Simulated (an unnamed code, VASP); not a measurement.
AlCl: VASP beside the unnamed code

File INCAR:

```
ALGO     = Normal         # electronic algorithm
EDIFF    = 1E-7           # SCF threshold, eV
ENCUT    = 520            # plane-wave cutoff, eV
GGA      = PE             # functional
ISIF     = 2              # what is computed and relaxed
ISMEAR   = -1             # smearing method
LASPH    = T              # aspherical terms in the spheres
LCHARG   = F              # write CHGCAR
LREAL    = F              # projectors in reciprocal space
LWAVE    = F              # write WAVECAR
NBANDS   = 12             # bands
NELM     = 100            # most SCF steps
PREC     = Accurate       # precision mode
SIGMA    = 0.05           # smearing width, eV
```

KPOINTS

```
k-points
0
Gamma
  8 8 8
```

Contents of POSCAR:

```
AlCl
1.0
    0.0000000000      2.8101349762      2.8101349762
    2.8101349762      0.0000000000      2.8101349762
    2.8101349762      2.8101349762      0.0000000000
Al Cl
1 1
Direct
    0.5000000000      0.5000000000      0.5000000000
    0.0000000000      0.0000000000      0.0000000000
```

input.yaml

```yaml
crystal:
  lattice:
    - [0.0, 2.8101349762, 2.8101349762]
    - [2.8101349762, 0.0, 2.8101349762]
    - [2.8101349762, 2.8101349762, 0.0]
  atoms:
    - { symbol: Al, position: [0.5, 0.5, 0.5] }
    - { symbol: Cl, position: [0.0, 0.0, 0.0] }
kpoints:
  mp_grid: { grid: [8, 8, 8] }
scf:
  occupations: { method: fermi_dirac, width: 0.05 }
hamiltonian:
  xc: pbe
  pseudopotentials: { kind: all_electron, lapw: { basis_error: 0.0005 } }
output:
  forces: true
  stress: true
  eigenvalues: true
```

Change from the starting cell: volume scaled by 0.96.

Alike in both runs: task single point; functional PBE; k mesh 8 × 8 × 8; occupations fermi-dirac, width 0.05 eV; no spin polarisation.

```csv
,VASP,unnamed code
version,VASP 6.6.1,unnamed code
potentials or method,"VASP PAW PBE potentials, release 64 (Al, Cl)","all-electron LAPW, scalar-relativistic"
plane-wave cutoff (eV),520,see its input
```

VASP gave:

* gap on the k mesh at the Fermi level (eV): 0.72
* least direct gap on the mesh (eV): 0.79
* pressure (GPa): 7.4

What did the unnamed code give for the same quantities?

gap on the k mesh at the Fermi level (eV): 0.71; least direct gap on the mesh (eV): 0.80; pressure (GPa): 7.4.

The unnamed code ran all-electron here, so the differences hold the error of VASP's frozen core and of both bases.

A k mesh can miss the band edges.

Cost of the runs:

|  | VASP | unnamed code |
| --- | --- | --- |
| wall time | not given | 2.6 s |
| run on | 1 core | 1 thread |
| processor | Intel Xeon Platinum 8488C (Sapphire Rapids) | Arm Neoverse V2 |
| launch command | `mpirun -np 1 vasp_std > vasp.out` | `dft run input.yaml --threads 1 --pin off --max-ram 3072MiB --backend cpu --events-out ev --progress --plain --runs-dir out` |

Each run was timed once on a shared host, so it is rough. A run may also have computed things that aren't shown. The unnamed code was a development build. These times show the scale of the cost.
